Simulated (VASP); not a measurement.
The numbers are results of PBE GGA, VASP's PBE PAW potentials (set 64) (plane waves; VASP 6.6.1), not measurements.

The input files of a VASP run:

**INCAR**
```
SYSTEM = NbN
PREC = Accurate; ENCUT = 520; LREAL = F
LASPH = T
EDIFF = 1E-6; NELM = 100; ALGO = Normal
LMAXMIX = 4
ISMEAR = 1; SIGMA = 0.1
GGA = PE
IBRION = 2; NSW = 40; ISIF = 2
EDIFFG = -0.01
LWAVE = F; LCHARG = F
```

KPOINTS:
```
Automatic mesh
0
Gamma
11 11 11
0 0 0
```

POSCAR:
```
NbN
1
    0.0000000000     2.1950000000     2.1950000000
    2.1950000000     0.0000000000     2.1950000000
    2.1950000000     2.1950000000     0.0000000000
Nb N
1 1
Direct
 -0.0159453303   0.0159453303   0.0387243736
  0.5000000000   0.5000000000   0.5000000000
```

POTCAR, in this order: Nb_sv N (PBE.64 set). Program: vasp_std.

Task: Estimate the energy per atom (σ→0), band gap (on the k-mesh).

Result: 
* **energy per atom (σ→0)**: -10260 meV/atom
* **band gap (on the k-mesh)**: none (metal, semimetal or under 0.01 eV)

**OSZICAR**
```
...
DAV:   4    -0.205207573847E+02    0.14845E-06   -0.87173E-07  8153   0.128E-02
   5 F= -.20520757E+02 E0= -.20520611E+02  d E =-.649958E-01
       N       E                     dE             d eps       ncg     rms          rms(c)
DAV:   1    -0.205207330620E+02    0.24471E-04   -0.28481E-02  9516   0.206E+00    0.254E-02
DAV:   2    -0.205208485869E+02   -0.11552E-03   -0.12726E-03 12286   0.428E-01    0.115E-02
DAV:   3    -0.205208481696E+02    0.41724E-06   -0.25326E-05 15374   0.544E-02    0.536E-03
DAV:   4    -0.205208477861E+02    0.38350E-06   -0.25268E-06 11957   0.216E-02
   6 F= -.20520848E+02 E0= -.20520702E+02  d E =-.904014E-04
```

The compound is NbN in the rock salt structure, the cubic δ form, which competes with hexagonal ones. In the starting cell atoms are displaced from their ideal sites. This run relaxes the ions in a fixed cell. Symmetry was kept, so distortions that lower it aren't found. VASP warned that the highest band is occupied, so more bands are needed.
